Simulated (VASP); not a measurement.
Level of theory: MS2 meta-GGA, VASP's PBE PAW potentials (set 64) (plane waves; VASP).

Input for VASP

### INCAR
```
LMIXTAU=.TRUE.
SYSTEM=MoSe2
EDIFF=1E-6   ! SCF stop (eV)
ALGO=Normal
NSW=60   ! most ionic steps
PREC=Accurate
ENCUT=520   ! plane-wave cut-off (eV)
IBRION=2   ! conjugate gradients
NELM=100   ! most electronic steps
LWAVE=.FALSE.
LCHARG=.FALSE.
LREAL=.FALSE.   ! projection in real space or not
SIGMA=0.05
ISMEAR=0
METAGGA=MS2
LASPH=.TRUE.
LMAXMIX=4
EDIFFG=-0.02   ! ionic stop
ISIF=3   ! ions, shape and volume
```

File POSCAR:
```
MoSe2
1.0
  1.6356786007  -2.8330788556   0.0000000000
  1.6356786007   2.8330788556   0.0000000000
  0.0000000000   0.0000000000  12.9449809166
Mo Se
2 4
Cart
  1.6356786007   0.9443615073   3.2362452292
  1.6356786007  -0.9443615073   9.7087356874
  1.6356786007   0.9443615073  11.3761091816
  1.6356786007  -0.9443615073   4.9036187233
  1.6356786007  -0.9443615073   1.5688717350
  1.6356786007   0.9443615073   8.0413621933
```

KPOINTS:
```
K-points
0
Gamma
  7 7 2
```

POTCAR, in this order: Mo_sv Se (PBE.64 set). Program: vasp_std.

Output

File OSZICAR:
```
...
DAV:   4    -0.423190624604E+02    0.80835E-02   -0.16624E-01  1066   0.236E+00    0.643E-01
DAV:   5    -0.423289178281E+02   -0.98554E-02   -0.29948E-02  1090   0.136E+00    0.396E-01
DAV:   6    -0.423311585275E+02   -0.22407E-02   -0.15302E-02  1099   0.104E+00    0.113E-01
DAV:   7    -0.423327106217E+02   -0.15521E-02   -0.83969E-03  1043   0.793E-01    0.716E-02
DAV:   8    -0.423334049467E+02   -0.69432E-03   -0.52397E-04  1162   0.197E-01    0.310E-02
DAV:   9    -0.423337533396E+02   -0.34839E-03   -0.23200E-04  1083   0.112E-01    0.157E-02
DAV:  10    -0.423338844308E+02   -0.13109E-03   -0.62396E-05  1125   0.563E-02    0.740E-03
DAV:  11    -0.423338706459E+02    0.13785E-04   -0.71842E-06  1097   0.209E-02    0.309E-03
DAV:  12    -0.423338785627E+02   -0.79168E-05   -0.72896E-06   955   0.223E-02    0.262E-03
DAV:  13    -0.423338763149E+02    0.22478E-05   -0.53929E-07   566   0.632E-03    0.181E-03
DAV:  14    -0.423338823418E+02   -0.60269E-05   -0.19065E-07   566   0.395E-03    0.732E-04
DAV:  15    -0.423338813769E+02    0.96486E-06   -0.33641E-08   573   0.138E-03
   8 F= -.42333881E+02 E0= -.42333881E+02  d E =-.250489E-01
       N       E                     dE             d eps       ncg     rms          rms(c)
DAV:   1    -0.424410967732E+02   -0.10721E+00   -0.61364E+00   992   0.155E+01    0.222E+00
DAV:   2    -0.423570086893E+02    0.84088E-01   -0.85114E-01  1126   0.533E+00    0.118E+00
DAV:   3    -0.423352138724E+02    0.21795E-01   -0.12006E-01  1118   0.161E+00    0.484E-01
DAV:   4    -0.423335603971E+02    0.16535E-02   -0.30393E-02  1096   0.102E+00    0.260E-01
DAV:   5    -0.423355148713E+02   -0.19545E-02   -0.36663E-03  1138   0.477E-01    0.157E-01
DAV:   6    -0.423362663871E+02   -0.75152E-03   -0.29321E-03  1162   0.425E-01    0.862E-02
DAV:   7    -0.423362218154E+02    0.44572E-04   -0.14402E-03  1169   0.302E-01    0.176E-02
DAV:   8    -0.423362624338E+02   -0.40618E-04   -0.10266E-04  1090   0.845E-02    0.949E-03
DAV:   9    -0.423363061363E+02   -0.43702E-04   -0.33562E-05  1119   0.500E-02    0.634E-03
DAV:  10    -0.423363043876E+02    0.17487E-05   -0.20090E-06   828   0.869E-03    0.478E-03
DAV:  11    -0.423363123635E+02   -0.79759E-05   -0.88269E-06   941   0.217E-02    0.281E-03
DAV:  12    -0.423363038428E+02    0.85208E-05   -0.96720E-07   580   0.779E-03    0.116E-03
DAV:  13    -0.423363085054E+02   -0.46626E-05   -0.16654E-07   538   0.293E-03    0.401E-04
DAV:  14    -0.423363082865E+02    0.21890E-06   -0.80728E-08   517   0.195E-03
   9 F= -.42336308E+02 E0= -.42336308E+02  d E =-.274758E-01
       N       E                     dE             d eps       ncg     rms          rms(c)
DAV:   1    -0.425849564588E+02   -0.24865E+00   -0.75494E+00  1035   0.203E+01    0.419E+00
DAV:   2    -0.424317971009E+02    0.15316E+00   -0.25050E+00  1132   0.900E+00    0.185E+00
DAV:   3    -0.423153252132E+02    0.11647E+00   -0.49353E-01  1155   0.278E+00    0.573E-01
DAV:   4    -0.423214724104E+02   -0.61472E-02   -0.53640E-02  1062   0.140E+00    0.370E-01
DAV:   5    -0.423286527241E+02   -0.71803E-02   -0.54027E-03  1036   0.586E-01    0.275E-01
DAV:   6    -0.423323111292E+02   -0.36584E-02   -0.43954E-03  1044   0.518E-01    0.733E-02
DAV:   7    -0.423343448146E+02   -0.20337E-02   -0.25723E-03  1041   0.431E-01    0.648E-02
DAV:   8    -0.423344220557E+02   -0.77241E-04   -0.41488E-05  1229   0.487E-02    0.545E-02
DAV:   9    -0.423349282822E+02   -0.50623E-03   -0.20392E-04  1055   0.104E-01    0.272E-02
DAV:  10    -0.423350798977E+02   -0.15162E-03   -0.61864E-05   990   0.568E-02    0.118E-02
DAV:  11    -0.423350921977E+02   -0.12300E-04   -0.28281E-05  1139   0.409E-02    0.102E-02
DAV:  12    -0.423351197749E+02   -0.27577E-04   -0.11091E-05  1125   0.315E-02    0.143E-03
DAV:  13    -0.423351170031E+02    0.27717E-05   -0.74378E-07   587   0.474E-03    0.114E-03
DAV:  14    -0.423351201386E+02   -0.31355E-05   -0.17032E-07   524   0.304E-03    0.787E-04
DAV:  15    -0.423351198851E+02    0.25352E-06   -0.40015E-08   517   0.126E-03
  10 F= -.42335120E+02 E0= -.42335120E+02  d E =0.118840E-02
       N       E                     dE             d eps       ncg     rms          rms(c)
DAV:   1    -0.424214537380E+02   -0.86334E-01   -0.24818E+00  1050   0.116E+01    0.251E+00
DAV:   2    -0.423616961688E+02    0.59758E-01   -0.70407E-01  1110   0.484E+00    0.987E-01
DAV:   3    -0.423307521244E+02    0.30944E-01   -0.15104E-01  1171   0.153E+00    0.341E-01
DAV:   4    -0.423315614418E+02   -0.80932E-03   -0.20658E-02  1131   0.876E-01    0.262E-01
DAV:   5    -0.423351658396E+02   -0.36044E-02   -0.22314E-03  1006   0.379E-01    0.181E-01
DAV:   6    -0.423371755709E+02   -0.20097E-02   -0.24604E-03  1059   0.377E-01    0.494E-02
DAV:   7    -0.423375230264E+02   -0.34746E-03   -0.10096E-03  1097   0.269E-01    0.328E-02
DAV:   8    -0.423375576983E+02   -0.34672E-04   -0.52752E-05  1195   0.619E-02    0.204E-02
DAV:   9    -0.423376752411E+02   -0.11754E-03   -0.48602E-05  1034   0.536E-02    0.125E-02
DAV:  10    -0.423376980628E+02   -0.22822E-04   -0.35764E-05   962   0.468E-02    0.554E-03
DAV:  11    -0.423377171886E+02   -0.19126E-04   -0.53023E-06  1105   0.201E-02    0.516E-03
DAV:  12    -0.423377026802E+02    0.14508E-04   -0.31243E-06   831   0.168E-02    0.103E-03
DAV:  13    -0.423377035229E+02   -0.84276E-06   -0.26482E-07   510   0.465E-03
  11 F= -.42337704E+02 E0= -.42337704E+02  d E =-.139524E-02
       N       E                     dE             d eps       ncg     rms          rms(c)
DAV:   1    -0.423451438925E+02   -0.74412E-02   -0.84753E-01  1048   0.597E+00    0.875E-01
DAV:   2    -0.423404739202E+02    0.46700E-02   -0.10263E-01  1140   0.203E+00    0.395E-01
DAV:   3    -0.423369029971E+02    0.35709E-02   -0.15831E-02  1254   0.537E-01    0.193E-01
DAV:   4    -0.423372523502E+02   -0.34935E-03   -0.30435E-03  1180   0.333E-01    0.177E-01
DAV:   5    -0.423376592038E+02   -0.40685E-03   -0.48507E-04  1214   0.148E-01    0.914E-02
DAV:   6    -0.423378686963E+02   -0.20949E-03   -0.24582E-04  1034   0.119E-01    0.160E-02
DAV:   7    -0.423379437564E+02   -0.75060E-04   -0.14102E-04  1070   0.995E-02    0.165E-02
DAV:   8    -0.423379561344E+02   -0.12378E-04   -0.12714E-05  1147   0.320E-02    0.673E-03
DAV:   9    -0.423379635763E+02   -0.74419E-05   -0.96311E-06   941   0.243E-02    0.404E-03
DAV:  10    -0.423379727660E+02   -0.91898E-05   -0.34883E-06   937   0.162E-02    0.244E-03
DAV:  11    -0.423379686607E+02    0.41053E-05   -0.68495E-07   524   0.747E-03    0.894E-04
DAV:  12    -0.423379707126E+02   -0.20519E-05   -0.10243E-07   517   0.248E-03    0.446E-04
DAV:  13    -0.423379700728E+02    0.63983E-06   -0.19971E-08   517   0.110E-03
  12 F= -.42337970E+02 E0= -.42337970E+02  d E =-.266550E-03
       N       E                     dE             d eps       ncg     rms          rms(c)
DAV:   1    -0.423402812128E+02   -0.23105E-02   -0.17349E-01  1048   0.270E+00    0.397E-01
DAV:   2    -0.423389932073E+02    0.12880E-02   -0.20435E-02  1163   0.905E-01    0.175E-01
DAV:   3    -0.423383232580E+02    0.66995E-03   -0.32468E-03  1270   0.244E-01    0.876E-02
DAV:   4    -0.423383977761E+02   -0.74518E-04   -0.64574E-04  1204   0.152E-01    0.834E-02
DAV:   5    -0.423385014088E+02   -0.10363E-03   -0.12422E-04  1246   0.712E-02    0.395E-02
DAV:   6    -0.423385458690E+02   -0.44460E-04   -0.49094E-05  1027   0.545E-02    0.685E-03
DAV:   7    -0.423385723157E+02   -0.26447E-04   -0.28245E-05  1122   0.435E-02    0.723E-03
DAV:   8    -0.423385687763E+02    0.35394E-05   -0.28022E-06   802   0.148E-02    0.311E-03
DAV:   9    -0.423385746445E+02   -0.58682E-05   -0.17801E-06   660   0.106E-02    0.171E-03
DAV:  10    -0.423385712286E+02    0.34158E-05   -0.92915E-07   601   0.843E-03    0.986E-04
DAV:  11    -0.423385730707E+02   -0.18420E-05   -0.13114E-07   517   0.290E-03    0.496E-04
DAV:  12    -0.423385725133E+02    0.55736E-06   -0.38004E-08   517   0.154E-03
  13 F= -.42338573E+02 E0= -.42338573E+02  d E =-.868990E-03
```

**OUTCAR**
```
------------------------ aborting loop because EDIFF is reached ----------------------------------------
  FORCE on cell =-STRESS in cart. coord.  units (eV):
  Direction    XX          YY          ZZ          XY          YZ          ZX
  --------------------------------------------------------------------------------------
  Total       -0.0291442     -0.0291442      0.0319414      0.0000000     -0.0000000      0.0000000
  in kB       -0.3613737     -0.3613738      0.3960572      0.0000000     -0.0000000      0.0000000
  external PRESSURE =      -0.1088968 kB  Pullay stress =       0.0000000 kB
  volume of cell :      129.21
      direct lattice vectors                 reciprocal lattice vectors
     1.644531286 -2.848412163 -0.000000000     0.304037998 -0.175536394  0.000000000
     1.644531286  2.848412163 -0.000000000     0.304037998  0.175536394 -0.000000000
    -0.000000000  0.000000000 13.792143489     0.000000000  0.000000000  0.072505046
 POSITION                                       TOTAL-FORCE (eV/Angst)
 -----------------------------------------------------------------------------------
      1.64453      0.94947      3.44804        -0.000000     -0.000000      0.000000
      1.64453     -0.94947     10.34411         0.000000      0.000000      0.000000
      1.64453      0.94947     12.00699        -0.000000      0.000000     -0.002465
      1.64453     -0.94947      5.11091        -0.000000      0.000000     -0.002465
      1.64453     -0.94947      1.78516         0.000000     -0.000000      0.002465
      1.64453      0.94947      8.68123        -0.000000      0.000000      0.002465
 -----------------------------------------------------------------------------------
    total drift:                                0.000000      0.001554     -0.000030
  FREE ENERGIE OF THE ION-ELECTRON SYSTEM (eV)
  ---------------------------------------------------
  free  energy   TOTEN  =       -42.3385725133 eV

  energy  without entropy=      -42.3385725133  energy(sigma->0) =      -42.33857251

 reached required accuracy - stopping structural energy minimisation
```
(Selected blocks of OUTCAR.)

CONTCAR:
```
MoSe2
   1.00000000000000
     1.6445312862652450   -2.8484121630655457   -0.0000000000000000
     1.6445312862652450    2.8484121630655457   -0.0000000000000000
    -0.0000000000000000    0.0000000000000000   13.7921434886248662
  Mo              Se
     2     4
Direct
     0.3333330000000032    0.6666669999999968    0.2500000000000000
     0.6666669999999968    0.3333330000000032    0.7500000000000000
     0.3333330000000032    0.6666669999999968    0.8705670608970829
     0.6666669999999968    0.3333330000000032    0.3705670608970828
     0.6666669999999968    0.3333330000000032    0.1294329391029172
     0.3333330000000032    0.6666669999999968    0.6294329391029171
```

Energy and stress use the plane-wave basis of the starting cell.

The compound is MoSe2 in the 2H layered structure. This run relaxes it. Symmetry was kept, so distortions that lower it aren't found. The start is the result of an earlier pass.
